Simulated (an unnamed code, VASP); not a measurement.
# Cross-check of Sc2CCl2 (Sc2CCl2 MXene monolayer) between VASP and the unnamed code

Wanted: the spread between two codes on one cell, functional and k mesh. Of the first pair: The structure shown is the start of the unnamed-code relaxation below; VASP solves that cell, so the two are compared at the walk's first step.

Main program and level: unnamed code; plane waves, with VASP 6.6.1 beside it; LDA.

**1. Set-up**

The cell holds 5 atoms: 2 Cl, 2 Sc and 1 C. Cell: a = 3.226 Å, b = 3.226 Å, c = 43.029 Å, α = 90.0°, β = 90.0°, γ = 120.0°. Vacuum lies along c.

**2. The unnamed code: relaxation, LDA**

The unnamed code runs on its default PAW (the set named soft_2) files.

The two programs are compared at the cell with which this relaxation starts, whose forces are those of its first step.

File input.yaml:

```yaml
crystal:
  lattice:
    - [3.22608, 0.0, 0.0]
    - [-1.61304, 2.7938672346, 0.0]
    - [0.0, 0.0, 43.0291262556]
  atoms:
    - { symbol: Cl, position: [0.3333333333, 0.6666666667, 0.4299413353] }
    - { symbol: Sc, position: [0.6666666667, 0.3333333333, 0.4704171261] }
    - { symbol: C, position: [0.0, 0.0, 0.5] }
    - { symbol: Sc, position: [0.3333333333, 0.6666666667, 0.5295828739] }
    - { symbol: Cl, position: [0.6666666667, 0.3333333333, 0.5700586647] }
  periodic: [true, true, false]
kpoints:
  mp_grid: { grid: [12, 12, 1] }
hamiltonian:
  xc: lda
scf:
  occupations: { method: fermi_dirac, width: 0.05 }
  convergence: { dr2_threshold: 1.0e-09 }
relax:
  f_tol: 0.004
  max_steps: 90
  cell: {}
output:
  write_potential: true
  write_density: true
  volumetric_format: npy
```

Run with:

```console
$ dft run input.yaml --threads 4 --pin off --max-ram 12288MiB --backend cpu --events-out ev --progress --plain --runs-dir out
```

Numbers of over 12 decimals in the logs are rounded to 6 here.

Log:

```text
Warning: relax.cell: scf.convergence.dr2_threshold = 1e-9 eV is looser than the 1.94603346722e-10 eV advised for a relaxation that steers and ends on the stress (1e-10 eV for each atom of the cell: 5, times the square of relax.cell.stress_2d_tol = 0.05 N/m over 16.0 Å (the atoms' height at the walk's start and 5 Å past either face), 3.119e-2 GPa, over a crystal's default 0.05). What an SCF threshold leaves in a stress goes as its square root, and in the free energy as the threshold itself, and one threshold admits the most on a small cell: [figures from the program's tests cut] Set scf.convergence.dr2_threshold to 1.94603346722e-10 eV or tighter. [rest of the remark cut]
Engine: dft, aarch64-unknown-linux-gnu
Pseudopotentials: kind: paw
Pseudopotential: Cl, paw, valence charge 7, recommended cutoff 420 eV (normal), Cl.paw
Pseudopotential: Sc, paw, valence charge 11, recommended cutoff 420 eV (normal), Sc.paw
Pseudopotential: C, paw, valence charge 4, recommended cutoff 420 eV (normal), C.paw
Functional definition: SPW92
  exchange = slater_x
  correlation = pw_c
Crystal: 5 atoms, lattice volume = 387.832 Å³
Basis set: ecut = 420 eV, 7715 PW (Γ)
Bands: 25, of which v1, the nominal top of the filled ones, is band 20 counted from 1 (19 counted from 0)
Symmetry: 12 space group operations
Space group: P-3m1 (ITA 164), of the structure as read, at distance tolerance 7.3e-5 Å
k-points: 19 of 144
Non-local potential: Cl, projectors of the file, l = 0: 2, l = 1: 2, l = 2: 2
Non-local potential: Sc, projectors of the file, l = 0: 3, l = 1: 2, l = 2: 3, l = 3: 1
Non-local potential: C, projectors of the file, l = 0: 2, l = 1: 2, l = 2: 1
PAW form: soft (Blöchl's): semilocal exchange-correlation on the pseudo side does not see the compensation charge
PAW frozen core: Cl, regenerated for the run's functional, and the local potential with it (the file was generated under x = pbe(κ = 0.804, μ = 0.219515), c = pbe(β = 0.066725))
PAW frozen core: Sc, regenerated for the run's functional, and the local potential with it (the file was generated under x = pbe(κ = 0.804, μ = 0.219515), c = pbe(β = 0.066725))
PAW frozen core: C, regenerated for the run's functional, and the local potential with it (the file was generated under x = pbe(κ = 0.804, μ = 0.219515), c = pbe(β = 0.066725))
PAW one-centre angular grid: Cl, 110 points (default); XC on 64 Gauss nodes
PAW one-centre angular grid: Sc, 590 points (default); XC on 64 Gauss nodes
PAW one-centre angular grid: C, 110 points (default); XC on 64 Gauss nodes
Initial density: superposition of atomic densities (neutral atoms: chi_scale 0, normalization atom), corrected by the library's trained network
Initial wavefunctions: pseudopotential atomic-orbital guess
Functional: x = slater, c = lda
SCF iter   1: F=—  HF=-6517.018789 eV  |F-HF|=—  |Δ(HF+E_count)|=         —  Δρ=3.68e-3  dr2=1.64e-1  ethr=1.77e-3  ⟨swp⟩=10.7  Hψ=3244  notcnv=0
preconditioner: auto → LDOS  [insulator: Δε(μ)=0.220 eV  Ē_g=8.570 eV  σ=0.050 eV  W_gap=0.80  n_scr=24 (ndim 8)  ℏωp=9.2 eV  f_vac=0.776  D(μ)=0.18/eV (n_scr^D=2)  ε∞_Penn≈2.2  β→1.0]
SCF iter   2: F=—  HF=-6517.129356 eV  |F-HF|=—  |Δ(HF+E_count)|=   1.11e-1  Δρ=5.98e-3  dr2=6.68e-1  ethr=4.10e-4  ⟨swp⟩=4.5  Hψ=1240  notcnv=0  defer=10  recentre
preconditioner: auto → Resta (q_TF=auto, 1.868 Å⁻¹)  ε∞=2.0  [insulator: Δε(μ)=0.411 eV  Ē_g=9.084 eV  σ=0.050 eV  W_gap=0.97  n_scr=24 (ndim 8)  ℏωp=9.2 eV  f_vac=0.777  D(μ)=0.04/eV (n_scr^D=0)  ε∞_Penn≈2.0  vacuum switching on, ρ_ref=6.0e-3 e/Å³  β→0.5]
SCF iter   3: F=—  HF=-6516.987385 eV  |F-HF|=—  |Δ(HF+E_count)|=   1.42e-1  Δρ=1.19e-3  dr2=2.58e-3  ethr=4.10e-4  ⟨swp⟩=4.3  Hψ=907  notcnv=0  defer=11
SCF iter   4: F=—  HF=-6516.989069 eV  |F-HF|=—  |Δ(HF+E_count)|=   1.68e-3  Δρ=6.21e-4  dr2=3.49e-3  ethr=6.44e-6  ⟨swp⟩=3.1  Hψ=1275  notcnv=0  defer=10
SCF iter   5: F=—  HF=-6516.988378 eV  |F-HF|=—  |Δ(HF+E_count)|=   6.91e-4  Δρ=1.87e-4  dr2=2.95e-4  ethr=6.44e-6  ⟨swp⟩=2.8  Hψ=823  notcnv=0  defer=10
SCF iter   6: F=—  HF=-6516.988348 eV  |F-HF|=—  |Δ(HF+E_count)|=   3.09e-5  Δρ=1.08e-4  dr2=7.99e-5  ethr=7.38e-7  ⟨swp⟩=2.6  Hψ=882  notcnv=0  defer=10
SCF iter   7: F=—  HF=-6516.988330 eV  |F-HF|=—  |Δ(HF+E_count)|=   1.75e-5  Δρ=3.46e-5  dr2=4.61e-6  ethr=2.00e-7  ⟨swp⟩=3.0  Hψ=817  notcnv=0  defer=10
[...]
preconditioner: auto → Resta (q_TF=auto, 1.843 Å⁻¹)  ε∞=2.0  [insulator: Δε(μ)=0.697 eV  Ē_g=8.769 eV  σ=0.050 eV  W_gap=1.00  n_scr=24 (ndim 8)  ℏωp=8.9 eV  f_vac=0.784  D(μ)=0.00/eV (n_scr^D=0)  ε∞_Penn≈2.0  vacuum switching on, ρ_ref=5.6e-3 e/Å³]
SCF iter   2: F=—  HF=-6517.264883 eV  |F-HF|=—  |Δ(HF+E_count)|=   3.04e-7  Δρ=3.39e-5  dr2=8.03e-6  ethr=4.40e-8  ⟨swp⟩=2.2  Hψ=678  notcnv=0
SCF iter   3: F=—  HF=-6517.264873 eV  |F-HF|=—  |Δ(HF+E_count)|=   9.48e-6  Δρ=6.85e-6  dr2=2.05e-7  ethr=2.01e-8  ⟨swp⟩=2.6  Hψ=737  notcnv=0
SCF iter   4: F=—  HF=-6517.264874 eV  |F-HF|=—  |Δ(HF+E_count)|=   5.91e-7  Δρ=2.65e-6  dr2=4.79e-8  ethr=5.12e-10  ⟨swp⟩=3.1  Hψ=1021  notcnv=0
SCF iter   5: F=—  HF=-6517.264874 eV  |F-HF|=—  |Δ(HF+E_count)|=   9.29e-9  Δρ=1.14e-6  dr2=3.61e-9  ethr=1.20e-10  ⟨swp⟩=3.0  Hψ=811  notcnv=0
SCF iter   6: F=—  HF=-6517.264874 eV  |F-HF|=—  |Δ(HF+E_count)|=  9.19e-11  Δρ=6.44e-7  dr2=1.80e-9  ethr=2.50e-12  ⟨swp⟩=11.4  Hψ=3772  notcnv=0
SCF iter   7: F=-6517.264874 eV  HF=-6517.264874 eV  |F-HF|=1.64e-10  |Δ(HF+E_count)|=  7.03e-10  Δρ=1.47e-7  dr2=9.17e-11  ethr=2.50e-12  ⟨swp⟩=9.0  Hψ=2929  notcnv=0
SCF 7 converged in 7 iterations: F = -6517.264874 eV  dr2 = 9.17e-11
relax step   7: F+E_penalty+E_count = -6517.26487369 eV  Δ(F+E_penalty+E_count) = +6.974e-6 eV  max|allowed force component| = 1.470e-3 eV/Å  Δτ_max = 0.0007 Å  P = +0.016 N/m  Ω = 421.647 Å³  energy of the carried Pulay correction = -3.009e-5 eV  fix = [c, alpha, beta]  reactions: c +0.000 N/m  (7 SCF iters, accepted)
iter 1 solved again at ethr=7.02e-8 eV; its pass at ethr=3.10e-3 eV (dr2=2.81e-5 eV) is discarded
SCF iter   1: F=—  HF=-6517.264914 eV  |F-HF|=—  |Δ(HF+E_count)|=         —  Δρ=1.52e-6  dr2=2.75e-9  ethr=7.02e-8  ⟨swp⟩=5.8  Hψ=5206  notcnv=0
eigensolver tolerance schedule: the retry pair's looser diagonalisation over-reported the residual by 10216.98 of it (diagonalisation noise at 0.30 of the residual, at the tolerance the schedule requests for it); recorded, not acted on — ethr = c·dr2/N_el stays at c = 1.0e-1
preconditioner: auto → Resta (q_TF=auto, 1.843 Å⁻¹)  ε∞=2.0  [insulator: Δε(μ)=0.699 eV  Ē_g=8.769 eV  σ=0.050 eV  W_gap=1.00  n_scr=24 (ndim 8)  ℏωp=8.9 eV  f_vac=0.784  D(μ)=0.00/eV (n_scr^D=0)  ε∞_Penn≈2.0  vacuum switching on, ρ_ref=5.6e-3 e/Å³]
SCF iter   2: F=—  HF=-6517.264907 eV  |F-HF|=—  |Δ(HF+E_count)|=   7.69e-6  Δρ=9.36e-7  dr2=3.07e-9  ethr=6.87e-12  ⟨swp⟩=6.2  Hψ=1946  notcnv=0
SCF iter   3: F=-6517.264909 eV  HF=-6517.264908 eV  |F-HF|=1.73e-6  |Δ(HF+E_count)|=   8.95e-7  Δρ=5.22e-7  dr2=1.86e-10  ethr=2.50e-12  ⟨swp⟩=14.7  Hψ=4238  notcnv=0
SCF 8 converged in 3 iterations: F = -6517.264909 eV  dr2 = 1.86e-10
relax step   8: F+E_penalty+E_count = -6517.26490937 eV  Δ(F+E_penalty+E_count) = -3.569e-5 eV  max|allowed force component| = 1.463e-3 eV/Å  Δτ_max = 0.0000 Å  P = +0.016 N/m  Ω = 421.647 Å³  fix = [c, alpha, beta]  reactions: c +0.000 N/m  stress off target by 1.62e-2 N/m on what of the cell is left free  SCF on the basis re-selected at this cell (its energy is not comparable with the rows above)  (3 SCF iters)
basis re-selected at this cell: Δ(F+E_penalty+E_count) = -3.569e-5 eV, ΔP = +0.000 N/m vs the last step (what re-selecting the basis moved, of the pressure what is left beyond the Pulay correction that the steps carried, after the strain that the cell walked since its last selection, with what the two solves' SCF thresholds leave and, on support functions, any second-order correction that the steps lacked; it is no m [...]
WARN: The output density's exchange-correlation potential varies sharply where the density is thin. Do not read a vacuum level from v_tot or v_xc, or from such a field of the output density. On a cell that repeats whose density bears no net charge and no dipole along the vacuum's axis use v_es (v_loc + v_h of the components); under efield.dipole_correction with no amplitude use v_es + v_field, which holds any externa [...]
SCF converged after 3 iterations
Free energy (F): -6517.264909 eV
Harris-Foulkes:  -6517.264908 eV  (|F-HF|=1.73e-6)
Internal energy: -6517.264867 eV  (E = F + TS)
E sigma→0 (E₀):  -6517.264888 eV
Entropy (-TS):   -0.000043 eV (-0.009 meV/atom)
Fermi energy:    -5.680671 eV
--- Per-component energies (eV) ---
  E_band       = -878.286804
  E_kinetic    = 938.964476
  E_local      = -127402.016689  (includes V_loc(G=0)·N_el)
  E_nonlocal   = 256.728191
  E_hartree    = 63064.202265
  E_xc         = -470.140847
  E_vxc        = -565.032611  (∫ρ·V_xc dr)
  E_paw        = -3160.324015  (= ΣΔE_a)
  E_vpaw       = -235.335449  (= ΣTr[D̂ρ^β])
  E_aug_tail   = 0.000228  (compensation charges beyond the density's cutoff)
  E_ewald      = 60254.267863
  E_core_change = 1.053662  (= ΣΔE_core)
  E_smearing   = -0.000043  (= −TS)
  E_closure    = 0.000000  (closes the sum)
  Σ components = -6517.264909   (vs F -6517.264909, Δ=0.00e0)
--- Forces (eV/Å), atoms counted from 1 ---
  atom   1  Cl     0.00000000     0.00000000    -0.00093087
  atom   2  Sc    -0.00000000    -0.00000000     0.00146333
  atom   3  C      0.00000000    -0.00000000     0.00000000
  atom   4  Sc     0.00000000     0.00000000    -0.00146333
  atom   5  Cl     0.00000000    -0.00000000     0.00093087
  max |Σ_I F_I| component: 9.25e-18 eV/Å
--- 2D stress c σ (N/m, compression-positive) ---
        0.016242      -0.000000      -0.000000
        0.000000       0.016242      -0.000000
       -0.000000      -0.000000       0.000000
  P = ½ c Tr σ = 0.0162 N/m
--- Band table (eV; the first three rows and the last of 19) ---
  k-point 0: bands = [... 16 lower, -8.3269, -7.0267, -6.0285, -6.0285, -3.5643, -3.5643, -3.3353, -2.0359, ... 1 higher]
  k-point 1: bands = [... 16 lower, -8.3714, -6.9763, -6.2898, -6.0990, -3.7055, -3.4357, -3.2497, -2.1261, ... 1 higher]
  k-point 2: bands = [... 16 lower, -8.4920, -6.9366, -6.7637, -6.2314, -4.1073, -3.1096, -3.0205, -2.1895, ... 1 higher]
  k-point 18: bands = [... 16 lower, -9.6021, -7.5893, -7.5893, -6.6746, -3.0275, -2.6525, -2.6525, -1.6185, ... 1 higher]
  the weakly bound empty levels are not read free of the cell's end (no_gap_told)
--- Relaxed structure (6 steps of the walk, 6 accepted, 2 SCFs on fresh bases) ---
  F+E_penalty+E_count = -6517.26490937 eV   max|allowed force component| = 1.463e-3 eV/Å   (the final SCF, on the basis selected at the relaxed cell)
  cell:  # Å, volume = 421.6475 Å³
    - [3.363785, 0.0, 0]
    - [-1.681892, 2.913123, 0]
    - [0, 0, 43.0291262556]
  atoms:
    - { symbol: Cl, position: [0.333333, 0.666667, 0.433776] }
    - { symbol: Sc, position: [0.666667, 0.333333, 0.471756] }
    - { symbol: C, position: [0, 0, 0.5] }
    - { symbol: Sc, position: [0.333333, 0.666667, 0.528244] }
    - { symbol: Cl, position: [0.666667, 0.333333, 0.566224] }
```

Run time: 30 s. Hardware: 4 threads of Arm Neoverse V1, shared host; peak memory 0.79 GiB.

Reading the cycles: dr2 is the Hartree energy of the density residual (eV), the measure of convergence; HF is the Harris–Foulkes estimate of the energy, which meets the free energy F at convergence.

[end of part 1 of 2]

[Lines on the potential files, build, host, timing and source positions are cut from VASP's logs without a mark.]

[Logs are printed without paths, hosts, clocks, repeated set-up lines and the standing remarks that a program may print on its own settings, such as how far it seeks lower states.]

[Hosts, paths, dates, database ids (printed as entryN), source tags and the programs' standing remarks are cut or masked in the printed files.]

[VASP runs that did not converge can be left out without a line of their own.]
